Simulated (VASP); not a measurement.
All values below come from PW91 GGA, VASP's PBE PAW potentials (set 64) (plane waves; VASP 6.6.1).

The input files of a VASP run:

### INCAR
```
! general
SYSTEM=Li
PREC  =Accurate
ENCUT =520
LREAL =.False.
LASPH =.True.
ICHARG=11

! electronic loop
EDIFF =1E-7
NELM  =100
ALGO  =Normal

! smearing
ISMEAR=0
SIGMA =0.05

! functional
GGA   =91

! output
LWAVE =.False.
LCHARG=.False.
LORBIT=11
```

POSCAR:
```
Li
1
   -1.7167693041     1.7167693041     1.7167693041
    1.7167693041    -1.7167693041     1.7167693041
    1.7167693041     1.7167693041    -1.7167693041
Li
1
Direct
  0.0000000000   0.0000000000   0.0000000000
```

### KPOINTS
```
k-points along high-symmetry lines
15
Line-mode
Reciprocal
  0.000000   0.000000   0.000000 ! GAMMA
  0.500000  -0.500000   0.500000 ! H

  0.500000  -0.500000   0.500000 ! H
  0.000000  -0.000000   0.500000 ! N

  0.000000  -0.000000   0.500000 ! N
  0.000000   0.000000   0.000000 ! GAMMA

  0.000000   0.000000   0.000000 ! GAMMA
  0.250000   0.250000   0.250000 ! P

  0.250000   0.250000   0.250000 ! P
  0.500000  -0.500000   0.500000 ! H

  0.250000   0.250000   0.250000 ! P
  0.000000  -0.000000   0.500000 ! N
```

POTCAR, in this order: Li_sv (PBE.64 set). Program: vasp_std. Read from the step before: CHGCAR.

Output

File OUTCAR:
```
 ion  position               nearest neighbor table
   1  0.000  0.000  0.000-
  LATTYP: Found a body centered cubic cell.
 ALAT       =     3.4335386082
 Subroutine PRICEL returns:
 Original cell was already a primitive cell.
 Subroutine GETGRP returns: Found 48 space group operations
The static configuration has the point symmetry O_h .
The dynamic configuration has the point symmetry O_h .
 Subroutine INISYM returns: Found 48 space group operations
   k-points           NKPTS =     90   k-points in BZ     NKDIM =     90   number of bands    NBANDS=      5
   number of dos      NEDOS =    301   number of ions     NIONS =      1
   total plane-waves  NPLWV =  13824
   dimension x,y,z NGX =    24 NGY =   24 NGZ =   24
   dimension x,y,z NGXF=    48 NGYF=   48 NGZF=   48
   ions per type =               1
   PREC   = accura    normal or accurate (medium, high low for compatibility)
   ISTART =      0    job   : 0-new  1-cont  2-samecut
   ICHARG =     11    charge: 1-file 2-atom 10-const
   ISPIN  =      1    spin polarized calculation?
   LNONCOLLINEAR =      F non collinear calculations
   LSORBIT =      F    spin-orbit coupling
   INIWAV =      1    electr: 0-lowe 1-rand  2-diag
   ENCUT  =  520.0 eV  38.22 Ry    6.18 a.u.   5.53  5.53  5.53*2*pi/ulx,y,z
   NELM   =    100;   NELMIN=  2; NELMDL= -5     # of ELM steps
...
```

OSZICAR:
```
       N       E                     dE             d eps       ncg     rms          rms(c)
DAV:   1     0.668756641276E-01    0.66876E-01   -0.71236E+02   920   0.407E+02
DAV:   2    -0.203783255212E+01   -0.21047E+01   -0.20877E+01  1280   0.575E+01
DAV:   3    -0.215233401035E+01   -0.11450E+00   -0.11450E+00  1145   0.851E+00
DAV:   4    -0.215576876484E+01   -0.34348E-02   -0.34347E-02  1145   0.133E+00
DAV:   5    -0.215581141731E+01   -0.42652E-04   -0.42652E-04  1145   0.135E-01
DAV:   6    -0.215581173079E+01   -0.31349E-06   -0.31368E-06  1185   0.124E-02
DAV:   7    -0.215581173443E+01   -0.36375E-08   -0.34588E-08   945   0.118E-03
   1 F= -.21558117E+01 E0= -.21557208E+01  d E =-.181830E-03
```

### OUTCAR
```
 val. band max:        1.1621111961   @ k =   0.1071  -0.1071   0.5000

 cond. band min:       1.2772242568   @ k =   0.0893   0.0893   0.4107



 k-point     1 :       0.0000    0.0000    0.0000
  band No.  band energies     occupation
      1     -46.0462      2.00000
      2      -2.9365      2.00000
      3      15.2885      0.00000
      4      15.2885      0.00000
      5      15.2885      0.00000

 k-point     2 :       0.0357   -0.0357    0.0357
  band No.  band energies     occupation
      1     -46.0457      2.00000
      2      -2.8880      2.00000
      3      15.0129      0.00000
      4      15.0129      0.00000
      5      15.1647      0.00000

 k-point     3 :       0.0714   -0.0714    0.0714
  band No.  band energies     occupation
      1     -46.0443      2.00000
      2      -2.7428      2.00000
      3      14.2643      0.00000
      4      14.2643      0.00000
      5      14.8551      0.00000

 k-point     4 :       0.1071   -0.1071    0.1071
  band No.  band energies     occupation
      1     -46.0421      2.00000
      2      -2.4998      2.00000
      3      13.2490      0.00000
      4      13.2490      0.00000
      5      14.4740      0.00000

 k-point     5 :       0.1429   -0.1429    0.1429
  band No.  band energies     occupation
      1     -46.0392      2.00000
      2      -2.1576      2.00000
      3      12.1551      0.00000
      4      12.1551      0.00000
      5      14.1055      0.00000

 k-point     6 :       0.1786   -0.1786    0.1786
  band No.  band energies     occupation
      1     -46.0358      2.00000
      2      -1.7150      2.00000
      3      11.0852      0.00000
      4      11.0852      0.00000
      5      13.6769      0.00000

 k-point     7 :       0.2143   -0.2143    0.2143
  band No.  band energies     occupation
      1     -46.0321      2.00000
      2      -1.1695      2.00000
      3      10.0879      0.00000
      4      10.0879      0.00000
...
```

The density is held fixed in this step, so its total energy and stress have no physical meaning. The occupations come from filling the k-points of this path alone, so they don't give the metal's true Fermi level, which has to be taken from a self-consistent run on a uniform mesh.

The compound is Li in the bcc structure. It was relaxed first. It is a metal: the "val. band max" and "cond. band min" in the log are only the highest level counted as filled and the lowest counted as empty at the path's k-points, and the space between them is no band gap.
